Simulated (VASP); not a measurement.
Consider the following.

```
Ge63P
1.0
   11.56740     0.00000     0.00000
    0.00000    11.56740     0.00000
    0.00000     0.00000    11.56740
Ge P
63 1
Direct
  0.50000   0.00000   0.00000
  0.62500   0.12500   0.12500
  0.75000   0.25000   0.00000
  0.87500   0.37500   0.12500
  0.75000   0.00000   0.25000
  0.87500   0.12500   0.37500
  0.00000   0.00000   0.00000
  0.12500   0.12500   0.12500
  0.25000   0.25000   0.00000
  0.37500   0.37500   0.12500
  0.50000   0.50000   0.00000
  0.62500   0.62500   0.12500
  0.75000   0.75000   0.00000
  0.87500   0.87500   0.12500
  0.25000   0.00000   0.25000
  0.37500   0.12500   0.37500
  0.50000   0.25000   0.25000
  0.62074   0.37182   0.37628
  0.75000   0.50000   0.25000
  0.87500   0.62500   0.37500
  0.50000   0.00000   0.50000
  0.62500   0.12500   0.62500
  0.75000   0.25000   0.50000
  0.87500   0.37500   0.62500
  0.75000   0.00000   0.75000
  0.87500   0.12500   0.87500
  0.00000   0.50000   0.00000
  0.12500   0.62500   0.12500
  0.25000   0.75000   0.00000
  0.37500   0.87500   0.12500
  0.00000   0.25000   0.25000
  0.12500   0.37500   0.37500
  0.25000   0.50000   0.25000
  0.37089   0.62233   0.37290
  0.50000   0.75000   0.25000
  0.62500   0.87500   0.37500
  0.00000   0.00000   0.50000
  0.12500   0.12500   0.62500
  0.25000   0.25000   0.50000
  0.37813   0.37067   0.62168
  0.62752   0.62237   0.62449
  0.75000   0.75000   0.50000
  0.87500   0.87500   0.62500
  0.25000   0.00000   0.75000
  0.37500   0.12500   0.87500
  0.50000   0.25000   0.75000
  0.62500   0.37500   0.87500
  0.75000   0.50000   0.75000
  0.87500   0.62500   0.87500
  0.00000   0.75000   0.25000
  0.12500   0.87500   0.37500
  0.00000   0.50000   0.50000
  0.12500   0.62500   0.62500
  0.25000   0.75000   0.50000
  0.37500   0.87500   0.62500
  0.00000   0.25000   0.75000
  0.12500   0.37500   0.87500
  0.25000   0.50000   0.75000
  0.37500   0.62500   0.87500
  0.50000   0.75000   0.75000
  0.62500   0.87500   0.87500
  0.00000   0.75000   0.75000
  0.12500   0.87500   0.87500
  0.49815   0.50035   0.49659
```
Cell charge -2.

All values below come from PBE GGA, VASP's PBE PAW potentials (set 64) (plane waves; VASP). Run with PREC = Normal, LREAL = Auto, ISYM = 0, NELECT = 259.0, EDIFF = 1E-5, 400 eV cut-off, 1×1×1 Γ-centred mesh, Gaussian smearing of 0.050 eV, potentials Ge P. Starting moments (MAGMOM): 64*0.0156. The cell's moment is fixed (NUPDOWN = 1).

The cell is charged, with a uniform compensating background. The supercell is sampled at Γ alone, which is coarse: total energies, pressure and levels can be off, energies of defects by several tenths of an eV.

The ions are relaxed. Give the cell that the relaxation ends in.

```
Ge63P
1.0
   11.56740     0.00000     0.00000
    0.00000    11.56740     0.00000
    0.00000     0.00000    11.56740
Ge P
63 1
Direct
  0.50005   0.00142   0.99984
  0.62504   0.12414   0.12564
  0.75049   0.25140   0.00062
  0.87351   0.37357   0.12636
  0.75013   0.00204   0.24996
  0.87368   0.12446   0.37497
  0.00003   0.00181   0.00009
  0.12482   0.12338   0.12483
  0.24958   0.25129   0.99942
  0.37495   0.37306   0.12390
  0.50006   0.50202   0.00000
  0.62506   0.62320   0.12489
  0.74993   0.75156   0.99993
  0.87514   0.87362   0.12474
  0.24973   0.00107   0.24971
  0.37464   0.12228   0.37467
  0.49881   0.25169   0.25051
  0.62257   0.37453   0.37650
  0.74884   0.50188   0.25120
  0.87511   0.62306   0.37459
  0.50005   0.00138   0.50013
  0.62525   0.12249   0.62507
  0.74900   0.25223   0.50093
  0.87554   0.37308   0.62473
  0.75039   0.00119   0.75039
  0.87504   0.12341   0.87504
  0.99988   0.50104   0.99979
  0.12559   0.62387   0.12545
  0.25024   0.75153   0.00015
  0.37456   0.87227   0.12594
  0.99938   0.25124   0.24970
  0.12395   0.37298   0.37507
  0.25021   0.50032   0.25033
  0.37572   0.62155   0.37602
  0.50026   0.75044   0.25100
  0.62481   0.87358   0.37487
  0.99991   0.00163   0.50001
  0.12587   0.12421   0.62498
  0.25080   0.25188   0.49897
  0.37712   0.37453   0.62251
  0.62322   0.62101   0.62250
  0.74908   0.75037   0.49957
  0.87384   0.87218   0.62541
  0.25000   0.00199   0.75018
  0.37489   0.12439   0.87383
  0.50112   0.25210   0.74916
  0.62490   0.37321   0.87558
  0.74911   0.50071   0.74894
  0.87377   0.62385   0.87384
  0.00029   0.75155   0.25007
  0.12593   0.87231   0.37451
  0.99998   0.50193   0.50013
  0.12481   0.62299   0.62530
  0.25076   0.75055   0.50064
  0.37506   0.87348   0.62498
  0.00059   0.25134   0.75039
  0.12644   0.37356   0.87330
  0.25151   0.50171   0.74873
  0.37485   0.62313   0.87475
  0.50002   0.74996   0.74862
  0.62539   0.87201   0.87353
  0.99990   0.75149   0.75010
  0.12474   0.87363   0.87516
  0.49957   0.50179   0.49930
```
Cell charge -2. The cell ends with 1.00 μB, on the first 30 sites 0.01 0.01 0.01 0.01 0.01 0.01 0.01 0.01 0.01 0.01 0.01 0.01 0.01 0.01 0.01 0.01 0.01 0.01 0.01 0.01 0.01 0.01 0.01 0.01 0.01 0.01 0.01 0.01 0.01 0.01 μB.

How much energy does the relaxation gain?

The energy (σ→0) changes by -3.3 meV/atom, in 10 ionic steps.

The cell is a supercell with a defect, built from Ge (diamond): P_Ge, charge -2. P is a shallow donor in Ge, so the added electrons go into the host's conduction band and spread over the whole cell: -2 is not a bound charge state of the defect.
